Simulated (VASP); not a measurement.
# BaO (Fm-3m) in VASP: single point with LDA

Aim: the single point of BaO with LDA.

Everything below comes from runs of VASP 6.6.1. Logs are shortened: lines on timing, memory, paths and dates and some standing lists are left out, and cuts for length are marked.

### Step 1. Starting point

Symmetry: Fm-3m, No. 225, cubic system. The conventional cell has a = 5.525 Å, b = 5.525 Å, c = 5.525 Å, α = 90.00°, β = 90.00°, γ = 90.00°. Ba (site symmetry m-3m) has 6 O at 2.76 Å as nearest neighbours. Around O (site symmetry m-3m) lie 6 Ba at 2.76 Å.

The cell was built by a generator and needn't be a form met in nature.

### Step 2. Single point, LDA

File INCAR:

```
PREC     = Accurate       # precision mode
ENCUT    = 520            # plane-wave cutoff, eV
EDIFF    = 1E-6           # SCF threshold, eV
ISMEAR   = 0              # smearing method
SIGMA    = 0.01           # smearing width, eV
LREAL    = False          # projectors in reciprocal space
LASPH    = True           # aspherical terms in the spheres
NELM     = 80             # most SCF steps
ALGO     = Normal         # electronic algorithm
ISIF     = 2              # what is computed and relaxed
LWAVE    = False          # write WAVECAR
LCHARG   = False          # write CHGCAR
NBANDS   = 24             # bands
```

File KPOINTS:

```
regular mesh
0
Gamma
  6 6 6
```

File POSCAR:

```
BaO
1.0
    3.9067649661      0.0000000000      0.0000000000
    0.0000000000      3.9067649661      0.0000000000
    0.0000000000      0.0000000000      5.5250000000
Ba O
2 2
Direct
    0.0000000000      0.0000000000      0.0000000000
    0.5000000000      0.5000000000      0.5000000000
    0.5000000000      0.5000000000      0.0000000000
    0.0000000000      0.0000000000      0.5000000000
```

Potentials or basis: VASP PAW LDA potentials, release 64 (Ba_sv, O).

Launch:

```bash
> cat potpaw_LDA.64/Ba_sv/POTCAR potpaw_LDA.64/O/POTCAR > POTCAR
> mpirun -np 1 vasp_std > vasp.out
```

OUTCAR:

```text
PREC = Accurate
   ENCUT = 520
   EDIFF = 1E-6
   ISMEAR = 0
   LREAL = False
   LASPH = True
   NELM = 80
   ISIF = 2

 ion  position               nearest neighbor table
   1  0.000  0.000  0.000-   4 2.76   4 2.76   3 2.76   3 2.76   3 2.76   3 2.76   2 3.91   2 3.91
                             2 3.91   2 3.91   2 3.91   2 3.91   2 3.91   2 3.91
   2  0.500  0.500  0.500-   3 2.76   3 2.76   4 2.76   4 2.76   4 2.76   4 2.76   1 3.91   1 3.91
                             1 3.91   1 3.91   1 3.91   1 3.91   1 3.91   1 3.91
   3  0.500  0.500  0.000-   2 2.76   2 2.76   1 2.76   1 2.76   1 2.76   1 2.76
   4  0.000  0.000  0.500-   1 2.76   1 2.76   2 2.76   2 2.76   2 2.76   2 2.76

  LATTYP: Found a simple tetragonal cell.
 ALAT       =     3.9067649661
 C/A-ratio  =     1.4142135624

  Lattice vectors:

 A1 = (   3.9067649661,   0.0000000000,   0.0000000000)
 A2 = (   0.0000000000,   3.9067649661,   0.0000000000)
 A3 = (   0.0000000000,   0.0000000000,   5.5250000000)

Analysis of symmetry for initial positions (statically):
=====================================================================
 Subroutine PRICEL returns following result:

  LATTYP: Found a face centered cubic cell.
 ALAT       =     5.5250000000

  Lattice vectors:

 A1 = (  -1.9533824830,  -1.9533824830,  -2.7625000000)
 A2 = (   1.9533824830,  -1.9533824830,  -2.7625000000)
 A3 = (   0.0000000000,  -3.9067649661,   0.0000000000)

   2 primitive cells build up your supercell.

 Routine SETGRP: Setting up the symmetry group for a
 simple tetragonal supercell.

 Subroutine GETGRP returns: Found 16 space group operations
 (whereof 16 operations were pure point group operations)
 out of a pool of 16 trial point group operations.

The static configuration has the point symmetry D_4h.

Analysis of symmetry for dynamics (positions and initial velocities):
=====================================================================
 Subroutine PRICEL returns following result:

  LATTYP: Found a face centered cubic cell.
 ALAT       =     5.5250000000

  Lattice vectors:

 A1 = (  -1.9533824830,  -1.9533824830,  -2.7625000000)
 A2 = (   1.9533824830,  -1.9533824830,  -2.7625000000)
 A3 = (   0.0000000000,  -3.9067649661,   0.0000000000)

   2 primitive cells build up your supercell.

 Routine SETGRP: Setting up the symmetry group for a
 simple tetragonal supercell.

 Subroutine GETGRP returns: Found 16 space group operations
 (whereof 16 operations were pure point group operations)
 out of a pool of 16 trial point group operations.

The dynamic configuration has the point symmetry D_4h.

 Subroutine INISYM returns: Found 16 space group operations
 (whereof 16 operations are pure point group operations),
 and found     2 'primitive' translations

----------------------------------------------------------------------------------------

                                     Primitive cell

  volume of cell :      42.1635

  direct lattice vectors                    reciprocal lattice vectors
    -1.953382483 -1.953382483 -2.762500000    -0.255966256  0.000000000 -0.180995475
     1.953382483 -1.953382483 -2.762500000     0.255966256  0.000000000 -0.180995475
     0.000000000 -3.906764966  0.000000000     0.000000000 -0.255966256  0.180995475

  length of vectors
     3.906764966  3.906764966  3.906764966     0.313493359  0.313493359  0.313493359

  position of ions in fractional coordinates (direct lattice)
     0.000000000  0.000000000  0.000000000
     0.500000000  0.500000000  0.500000000

  ion indices of the primitive-cell ions
   primitive index   ion index
                 1           1
                 2           4

----------------------------------------------------------------------------------------

 KPOINTS: regular mesh

Automatic generation of k-mesh.
 Grid dimensions read from file:
 generate k-points for:    6    6    6

 Generating k-lattice:

  Cartesian coordinates                     Fractional coordinates (reciprocal lattice)
     0.042661043  0.000000000  0.000000000     0.166666667  0.000000000  0.000000000
     0.000000000  0.042661043  0.000000000     0.000000000  0.166666667  0.000000000
     0.000000000  0.000000000  0.030165913     0.000000000  0.000000000  0.166666667

  Length of vectors
     0.042661043  0.042661043  0.030165913

  Shift w.r.t. Gamma in fractional coordinates (k-lattice)
     0.000000000  0.000000000  0.000000000

 Subroutine IBZKPT returns following result:
 ===========================================

 Found     40 irreducible k-points:

 Following reciprocal coordinates:
            Coordinates               Weight
  0.000000  0.000000  0.000000      1.000000
  0.166667  0.000000  0.000000      4.000000
  0.333333  0.000000  0.000000      4.000000
  0.500000  0.000000  0.000000      2.000000
  0.166667  0.166667  0.000000      4.000000
  0.333333  0.166667  0.000000      8.000000
[... 16 lines left out ...]
  0.333333  0.000000  0.333333      8.000000
  0.500000  0.000000  0.333333      4.000000
 [... further k-points ...]
   k-points           NKPTS =     40   k-points in BZ     NKDIM =     40   number of bands    NBANDS=     24
   number of dos      NEDOS =    301   number of ions     NIONS =      4
   total plane-waves  NPLWV =  37800
   dimension x,y,z NGX =    30 NGY =   30 NGZ =   42
   dimension x,y,z NGXF=    60 NGYF=   60 NGZF=   84
   ions per type =               2   2
   NGX,Y,Z   is equivalent  to a cutoff of  12.77, 12.77, 12.64 a.u.
   NGXF,Y,Z  is equivalent  to a cutoff of  25.53, 25.53, 25.28 a.u.
 SYSTEM =  unknown system
   PREC   = accura    normal or accurate (medium, high low for compatibility)
   ISTART =      0    job   : 0-new  1-cont  2-samecut
   ICHARG =      2    charge: 1-file 2-atom 10-const
   ISPIN  =      1    spin polarized calculation?
   LNONCOLLINEAR =      F non collinear calculations
   LSORBIT =      F    spin-orbit coupling
   LASPH  =      T    aspherical Exc in radial PAW
   ENCUT  =  520.0 eV  38.22 Ry    6.18 a.u.   7.26  7.26 10.27*2*pi/ulx,y,z
   NELM   =     80;   NELMIN=  2; NELMDL= -5     # of ELM steps
   EDIFF  = 0.1E-05   stopping-criterion for ELM
   LREAL  =      F    real-space projection
   EDIFFG = 0.1E-04   stopping-criterion for IOM
   NSW    =      0    number of steps for IOM
   IBRION =     -1    ionic relax: 0-MD 1-quasi-New 2-CG
   NFREE  =      0    steps in history (QN), initial steepest desc. (CG)
   ISIF   =      2    stress and relaxation
   ISYM   =      2    0-nonsym 1-usesym 2-fastsym
   POTIM  = 0.5000    time-step for ionic-motion
   TEBEG  =    0.0;   TEEND  =   0.0 temperature during run
   PSTRESS=    0.0 pullay stress
   NELECT =      32.0000    total number of electrons
   NUPDOWN=      -1.0000    fix difference up-down
   EMIN   =  10.00;   EMAX   =-10.00  energy-range for DOS
   EFERMI =   0.00;   METHOD = LEGACY
   ISMEAR =     0;   SIGMA  =   0.01  broadening in eV -4-tet -1-fermi 0-gaus
   EFERMI_NEDOS =   21; number of points for ismear=-14 and -15
   IALGO  =     38    algorithm
   IMIX   =      4    mixing-type and parameters
     AMIX     =   0.40;   BMIX     =  1.00
     AMIX_MAG =   1.60;   BMIX_MAG =  1.00
  volume/ion in A,a.u.               =      21.08       142.27
  Fermi-wavevector in a.u.,A,eV,Ry     =   1.185230  2.239759 19.113050  1.404770
  Thomas-Fermi vector in A             =   2.321428
   LORBIT       =      0    0 simple, 1 ext, 2 COOP (PROOUT), +10 PAW based schemes
   GGA     = CA    functional components
   LHFCALC =     F    Hartree Fock is set to
   AEXX    =    0.0000 exact exchange contribution
   IVDW    =     0    specifies the selected vdW correction
   LEPSILON=     F    determine dielectric tensor
   LRPA    =     F    only Hartree local field effects (RPA)
 non-spin polarized calculation
 Gauss-broadening in eV      SIGMA  =   0.01
  energy-cutoff  :      520.00
  volume of cell :       84.33
 maximum number of plane-waves:      2316
 NGX is ok and might be reduce to    30
   NGX = 15   NGY = 15   NGZ = 21

 number of electron      32.0000003 magnetization

 Free energy of the ion-electron system (eV)
  ---------------------------------------------------
  ext. energy  EPLUGINS =         0.00000000
  ---------------------------------------------------
  free energy    TOTEN  =       -26.20968898 eV

  energy without entropy =      -26.20968898  energy(sigma->0) =      -26.20968898

 E-fermi :   1.6435     XC(G=0): -10.1040

 val. band max:        1.5881495893   @ k =   0.5000   0.5000   0.0000
 cond. band min:       3.3849581258   @ k =   0.0000   0.0000   0.0000
 fundamental gap:      1.7968085365
 Fermi energy:         1.6435409924

 k-point     1 :       0.0000    0.0000    0.0000
  band No.  band energies     occupation
      1     -24.1611      2.00000
      2     -23.8140      2.00000
      3     -13.3137      2.00000
      4     -13.1274      2.00000
      5     -10.2337      2.00000
      6      -9.2788      2.00000
[... 16 lines left out ...]
     23       8.5189      0.00000
     24       8.5189      0.00000

 k-point     2 :       0.1667    0.0000    0.0000
  band No.  band energies     occupation
      1     -24.1159      2.00000
      2     -23.8128      2.00000
      3     -13.4318      2.00000
      4     -13.2626      2.00000
      5     -10.1219      2.00000
      6      -9.2100      2.00000
[... 16 lines left out ...]
     23       8.8777      0.00000
     24       8.9487      0.00000

 k-point     3 :       0.3333    0.0000    0.0000
  band No.  band energies     occupation
      1     -24.0062      2.00000
      2     -23.8283      2.00000
      3     -13.6466      2.00000
      4     -13.5402      2.00000
      5      -9.8171      2.00000
      6      -9.0344      2.00000
[... 16 lines left out ...]
     23       8.9564      0.00000
     24       9.5565      0.00000

 k-point     4 :       0.5000    0.0000    0.0000
  band No.  band energies     occupation
      1     -23.8933      2.00000
      2     -23.8933      2.00000
      3     -13.7133      2.00000
      4     -13.7133      2.00000
      5      -9.4069      2.00000
      6      -9.4069      2.00000
[... 16 lines left out ...]
     23       8.8009      0.00000
     24       8.8009      0.00000

 k-point     5 :       0.1667    0.1667    0.0000
  band No.  band energies     occupation
      1     -24.0743      2.00000
      2     -23.8098      2.00000
      3     -13.4828      2.00000
      4     -13.3392      2.00000
      5     -10.0188      2.00000
      6      -9.5442      2.00000
[... 16 lines left out ...]
     23       8.2730      0.00000
     24       8.9074      0.00000

 k-point     6 :       0.3333    0.1667    0.0000
  band No.  band energies     occupation
      1     -23.9743      2.00000
      2     -23.8192      2.00000
      3     -13.5912      2.00000
      4     -13.5099      2.00000
      5      -9.7407      2.00000
      6      -9.5996      2.00000
[... 16 lines left out ...]
     23       8.6853      0.00000
     24       9.7557      0.00000
[... 379 lines left out ...]
 k-point    21 :       0.0000    0.0000    0.3333
  band No.  band energies     occupation
      1     -24.0743      2.00000
      2     -23.9005      2.00000
      3     -13.4516      2.00000
      4     -13.3392      2.00000
      5      -9.4700      2.00000
      6      -9.1317      2.00000
[... 16 lines left out ...]
     23       8.9074      0.00000
     24       9.7823      0.00000

 k-point    22 :       0.1667    0.0000    0.3333
  band No.  band energies     occupation
      1     -24.0390      2.00000
      2     -23.8872      2.00000
      3     -13.5704      2.00000
      4     -13.4699      2.00000
      5      -9.3949      2.00000
      6      -9.0788      2.00000
[... 16 lines left out ...]
     23       9.0858      0.00000
     24       9.4575      0.00000

 k-point    23 :       0.3333    0.0000    0.3333
  band No.  band energies     occupation
      1     -23.9583      2.00000
      2     -23.8691      2.00000
      3     -13.7942      2.00000
      4     -13.7331      2.00000
      5      -9.1974      2.00000
      6      -8.9503      2.00000
[... 16 lines left out ...]
     23       9.1481      0.00000
     24       9.6627      0.00000

 k-point    24 :       0.5000    0.0000    0.3333
  band No.  band energies     occupation
      1     -23.8885      2.00000
      2     -23.8885      2.00000
      3     -13.8826      2.00000
      4     -13.8826      2.00000
      5      -8.9614      2.00000
      6      -8.9614      2.00000
[... 16 lines left out ...]
     23       9.7021      0.00000
     24       9.7021      0.00000

 [... further k-points ...]
[... 5 lines left out ...]
  --------------------------------------------------------------------------------------
  -------------------------------------------------------------------------------------
  Total       -1.0307693     -1.0307693     -1.0312525      0.0000000     -0.0000000     -0.0000000
  in kB      -19.5841719    -19.5841719    -19.5933522      0.0000000     -0.0000000     -0.0000000
  external PRESSURE =     -19.5872320 kB  Pullay stress =       0.0000000 kB

 VOLUME and BASIS-vectors are now :
 -----------------------------------------------------------------------------
  energy-cutoff  :      520.00
  volume of cell :       84.33
      direct lattice vectors                 reciprocal lattice vectors
     3.906764966  0.000000000  0.000000000     0.255966256  0.000000000  0.000000000
     0.000000000  3.906764966  0.000000000     0.000000000  0.255966256  0.000000000
     0.000000000  0.000000000  5.525000000     0.000000000  0.000000000  0.180995475

 POSITION                                       TOTAL-FORCE (eV/Angst)
 -----------------------------------------------------------------------------------
      0.00000      0.00000      0.00000         0.000000      0.000000     -0.000000
      1.95338      1.95338      2.76250        -0.000000     -0.000000      0.000000
      1.95338      1.95338      0.00000        -0.000000     -0.000000     -0.000000
      0.00000      0.00000      2.76250         0.000000      0.000000     -0.000000
 -----------------------------------------------------------------------------------
    total drift:                                0.000000      0.000000     -0.000000

  FREE ENERGIE OF THE ION-ELECTRON SYSTEM (eV)
  ---------------------------------------------------
  free  energy   TOTEN  =       -26.2096889798 eV

  energy  without entropy=      -26.2096889798  energy(sigma->0) =      -26.20968898
```

Wall time 32 s (1 thread of Intel Xeon 6975P-C (Granite Rapids), shared host); peak memory 0.2 GiB.

What came out:

```
Free energy            : -26.2097 eV
Pressure               : -2.0 GPa
Band gap on the k mesh : 1.80 eV
```

Levels at points of the mesh, in eV from the valence-band top:
```
           k point  band 14  band 15  band 16  band 17  band 18  band 19
(0.00, 0.00, 0.00)    -0.18    -0.18     0.00     1.80     3.36     4.60
(0.50, 0.00, 0.00)    -1.42    -0.41    -0.41     4.63     4.63     5.62
(0.50, 0.50, 0.00)    -0.18     0.00     0.00     1.80     1.80     5.97
(0.00, 0.00, 0.50)    -0.37    -0.37    -0.37     2.82     2.82     5.09
(0.50, 0.00, 0.50)    -1.55    -1.55    -1.55     4.83     4.83     7.15
(0.50, 0.50, 0.50)    -0.22    -0.22    -0.22     4.49     4.49     4.49
```

Caveat: spin-orbit coupling is left out, which moves the levels of the heavy elements.
